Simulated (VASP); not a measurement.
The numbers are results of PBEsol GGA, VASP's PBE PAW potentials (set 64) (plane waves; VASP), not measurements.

The input files of a VASP run:

POSCAR:
```
Cd2TeS
1
    4.3442927444     0.0000000000     0.0000000000
   -2.1721463722     3.7622675332     0.0000000000
    0.0000000000    -0.0000000000     7.1358558580
Cd Te S
2 1 1
Direct
  0.6666670000   0.3333330000   0.4722927816
  0.0000000000   1.0000000000   0.0249775647
  0.0000000000   1.0000000000   0.6312184963
  0.6666670000   0.3333330000   0.1195111574
```

File KPOINTS:
```
k-points along high-symmetry lines
10
Line-mode
Reciprocal
  0.000000   0.000000   0.000000 ! GAMMA
  0.500000   0.000000   0.000000 ! M

  0.500000   0.000000   0.000000 ! M
  0.333333   0.333333   0.000000 ! K

  0.333333   0.333333   0.000000 ! K
  0.000000   0.000000   0.000000 ! GAMMA

  0.000000   0.000000   0.000000 ! GAMMA
  0.000000   0.000000   0.500000 ! A

  0.000000   0.000000   0.500000 ! A
  0.500000   0.000000   0.500000 ! L

  0.500000   0.000000   0.500000 ! L
  0.333333   0.333333   0.500000 ! H

  0.333333   0.333333   0.500000 ! H
  0.000000   0.000000   0.500000 ! A

  0.500000   0.000000   0.500000 ! L
  0.500000   0.000000   0.000000 ! M

  0.333333   0.333333   0.500000 ! H
  0.333333   0.333333   0.000000 ! K
```

### INCAR
```
SYSTEM = Cd2TeS
PREC = Accurate; ENCUT = 400; LREAL = .FALSE.
LASPH = .TRUE.; ICHARG = 11
EDIFF = 1E-7; NELM = 100; ALGO = Normal
LMAXMIX = 4
ISMEAR = 0; SIGMA = 0.05
GGA = PS
LWAVE = .FALSE.; LCHARG = .FALSE.; LORBIT = 11
```

POTCAR, in this order: Cd Te S (PBE.64 set). Program: vasp_std. Read from the step before: CHGCAR.

Output of the run:

### OUTCAR
```
 ion  position               nearest neighbor table
   1  0.667  0.333  0.472-   4 2.52   3 2.75   3 2.75   3 2.75
   2  0.000  0.000  0.025-   4 2.60   4 2.60   4 2.60   3 2.81
   3  0.000  0.000  0.631-   1 2.75   1 2.75   1 2.75   2 2.81
   4  0.667  0.333  0.120-   1 2.52   2 2.60   2 2.60   2 2.60
  LATTYP: Found a hexagonal cell.
 ALAT       =     4.3442927444
 C/A-ratio  =     1.6425817222
 Subroutine PRICEL returns:
 Original cell was already a primitive cell.
 Subroutine GETGRP returns: Found  6 space group operations
The static configuration has the point symmetry C_3v.
The dynamic configuration has the point symmetry C_3v.
 Subroutine INISYM returns: Found  6 space group operations
   k-points           NKPTS =     90   k-points in BZ     NKDIM =     90   number of bands    NBANDS=     22
   number of dos      NEDOS =    301   number of ions     NIONS =      4
   total plane-waves  NPLWV =  37632
   dimension x,y,z NGX =    28 NGY =   28 NGZ =   48
   dimension x,y,z NGXF=    56 NGYF=   56 NGZF=   96
   ions per type =               2   1   1
   PREC   = accura    normal or accurate (medium, high low for compatibility)
   ISTART =      0    job   : 0-new  1-cont  2-samecut
   ICHARG =     11    charge: 1-file 2-atom 10-const
   ISPIN  =      1    spin polarized calculation?
   LNONCOLLINEAR =      F non collinear calculations
   LSORBIT =      F    spin-orbit coupling
   INIWAV =      1    electr: 0-lowe 1-rand  2-diag
   ENCUT  =  400.0 eV  29.40 Ry    5.42 a.u.   7.08  7.08 11.64*2*pi/ulx,y,z
   NELM   =    100;   NELMIN=  2; NELMDL= -5     # of ELM steps
   EDIFF  = 0.1E-06   stopping-criterion for ELM
   LREAL  =      F    real-space projection
   NLSPLINE    = F    spline interpolate recip. space projectors
   LMAXMIX     =    4 max onsite mixed and CHGCAR
   VOSKOWN=      0    Vosko Wilk Nusair interpolation
   EDIFFG = 0.1E-05   stopping-criterion for IOM
   NSW    =      0    number of steps for IOM
   NBLOCK =      1;   KBLOCK =      1    inner block; outer block
   IBRION =     -1    ionic relax: 0-MD 1-quasi-New 2-CG
   NFREE  =      0    steps in history (QN), initial steepest desc. (CG)
   ISIF   =      2    stress and relaxation
   ISYM   =      2    0-nonsym 1-usesym 2-fastsym
   TEIN   =    0.0    initial temperature
   TEBEG  =    0.0;   TEEND  =   0.0 temperature during run
   SMASS  =  -3.00    Nose mass-parameter (am)
   PSTRESS=    0.0 pullay stress
   NELECT =      36.0000    total number of electrons
   EFERMI =   0.00;   METHOD = LEGACY
   ISMEAR =     0;   SIGMA  =   0.05  broadening in eV -4-tet -1-fermi 0-gaus
   IALGO  =     38    algorithm
   LDIAG  =      T    sub-space diagonalisation (order eigenvalues)
   IMIX   =      4    mixing-type and parameters
     AMIX     =   0.40;   BMIX     =  1.00
     AMIX_MAG =   1.60;   BMIX_MAG =  1.00
     AMIN     =   0.10
   GGA     = PS    functional components
   VOSKOWN =     0    Vosko Wilk Nusair interpolation
   LHFCALC =     F    Hartree Fock is set to
   LHFONE  =     F    Hartree Fock one center treatment
   AEXX    =    0.0000 exact exchange contribution
   IVDW    =     0    specifies the selected vdW correction
   LEPSILON=     F    determine dielectric tensor
   LRPA    =     F    only Hartree local field effects (RPA)
  energy-cutoff  :      400.00
  volume of cell :      116.63
      direct lattice vectors                 reciprocal lattice vectors
     4.344292744  0.000000000  0.000000000     0.230187066  0.132898577  0.000000000
    -2.172146372  3.762267533  0.000000000     0.000000000  0.265797153  0.000000000
     0.000000000  0.000000000  7.135855858     0.000000000  0.000000000  0.140137360
 k-point     1 :   0.0000 0.0000 0.0000  plane waves:    2105
 k-point     2 :   0.0556 0.0000 0.0000  plane waves:    2113
 k-point     3 :   0.1111 0.0000 0.0000  plane waves:    2107
 k-point     4 :   0.1667 0.0000 0.0000  plane waves:    2114
 k-point     5 :   0.2222 0.0000 0.0000  plane waves:    2134
 k-point     6 :   0.2778 0.0000 0.0000  plane waves:    2128
 k-point     7 :   0.3333 0.0000 0.0000  plane waves:    2116
...
```

OSZICAR:
```
       N       E                     dE             d eps       ncg     rms          rms(c)
DAV:   1     0.202363249625E+03    0.20236E+03   -0.15095E+04  3960   0.118E+03
DAV:   2    -0.101523639484E+01   -0.20338E+03   -0.19940E+03  4398   0.316E+02
DAV:   3    -0.111493815620E+02   -0.10134E+02   -0.10073E+02  4734   0.714E+01
DAV:   4    -0.112781375823E+02   -0.12876E+00   -0.12710E+00  5118   0.713E+00
DAV:   5    -0.112797440253E+02   -0.16064E-02   -0.16061E-02  4898   0.687E-01
DAV:   6    -0.112797971044E+02   -0.53079E-04   -0.53075E-04  5316   0.105E-01
DAV:   7    -0.112797989166E+02   -0.18122E-05   -0.18125E-05  4894   0.159E-02
DAV:   8    -0.112797989989E+02   -0.82294E-07   -0.82055E-07  3952   0.301E-03
   1 F= -.11279799E+02 E0= -.11278103E+02  d E =-.339117E-02
```

### OUTCAR
```
 val. band max:        2.3311502300   @ k =   0.0000   0.0000   0.0000

 cond. band min:       2.4304554448   @ k =   0.0000   0.0000   0.0556



 k-point     1 :       0.0000    0.0000    0.0000
  band No.  band energies     occupation
      1     -10.6050      2.00000
      2      -8.9367      2.00000
      3      -6.2663      2.00000
      4      -6.2663      2.00000
      5      -6.1957      2.00000
      6      -6.0127      2.00000
      7      -6.0127      2.00000
      8      -5.9396      2.00000
      9      -5.9396      2.00000
     10      -5.7478      2.00000
     11      -5.7478      2.00000
     12      -5.5015      2.00000
     13      -2.6892      2.00000
     14       0.6304      2.00000
     15       0.6304      2.00000
     16       1.5885      2.00000
     17       2.3311      1.53354
     18       2.3311      1.53327
     19       2.3312      1.53320
     20       4.4477      0.00000
     21       7.2386      0.00000
     22       7.2390      0.00000

 k-point     2 :       0.0556    0.0000    0.0000
  band No.  band energies     occupation
      1     -10.5978      2.00000
      2      -8.9268      2.00000
      3      -6.2619      2.00000
      4      -6.2614      2.00000
      5      -6.1922      2.00000
      6      -6.0099      2.00000
      7      -6.0089      2.00000
      8      -5.9407      2.00000
      9      -5.9391      2.00000
     10      -5.7517      2.00000
     11      -5.7475      2.00000
     12      -5.4935      2.00000
     13      -2.6688      2.00000
     14       0.4642      2.00000
     15       0.5967      2.00000
     16       1.5752      2.00000
     17       1.9725      2.00000
     18       2.2959      1.91518
     19       2.6285      0.00000
     20       4.6357      0.00000
     21       7.1151      0.00000
     22       7.2886      0.00000

 k-point     3 :       0.1111    0.0000    0.0000
  band No.  band energies     occupation
      1     -10.5770      2.00000
      2      -8.8984      2.00000
...
```

The density is held fixed in this step, so its total energy and stress have no physical meaning. The "val. band max" and "cond. band min" lines do not mark a gap: 36 electrons fill 18 bands, and bands 18 and 19 touch at Γ (2.3311 and 2.3312 eV), where the smearing leaves band 19 partly occupied, so it is not counted as empty. PBEsol, which generally underestimates gaps, gives no gap for this cell. Unless said otherwise, spin-orbit coupling is left out, though it shifts the bands of the heavy elements here.

The structure comes from a computed database's Cd2TeS entry (P3m1); how it stands against other phases isn't given here. It was relaxed first, which changed the volume by -6 %.
